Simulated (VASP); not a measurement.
A cell of TiN (rock salt) near equilibrium:

```
CELL_PARAMETERS angstrom
      0.00000     2.10317     2.10317
      2.10317     0.00000     2.10317
      2.10317     2.10317     0.00000
ATOMIC_POSITIONS crystal
  Ti 0.00000 0.00000 0.00000
  N  0.50000 0.50000 0.50000
```

These are PBEsol GGA, VASP's PBE PAW potentials (set 64) (plane waves; VASP) values and carry that method's errors.

```
run               ΔE (meV/atom)     σxx    σyy    σzz  largest shear component, with its sign (GPa)  largest force (eV/Å)
----------------  -------------  ------  -----  -----  --------------------------------------------  --------------------
as it is                    0.0   -0.13  -0.13  -0.13                                          0.00                 0.000
after one change           14.5  -16.26  -3.73  -3.73                                          0.00                 0.000
```
Stress is in GPa, positive when the cell is compressed.

Problem. Name the change that produced these shifts.
A. atom 1 (Ti) moved by -0.075 Å along y
B. biaxial strain of +1.0 % in the yz plane
C. isotropic strain of -2.0 %
D. uniaxial strain of +3.0 % along x

Solution. D, uniaxial strain of +3.0 % along x

The compound is TiN in the rock salt structure. The electron count is odd and the run is not spin-polarised, which forces a metal.
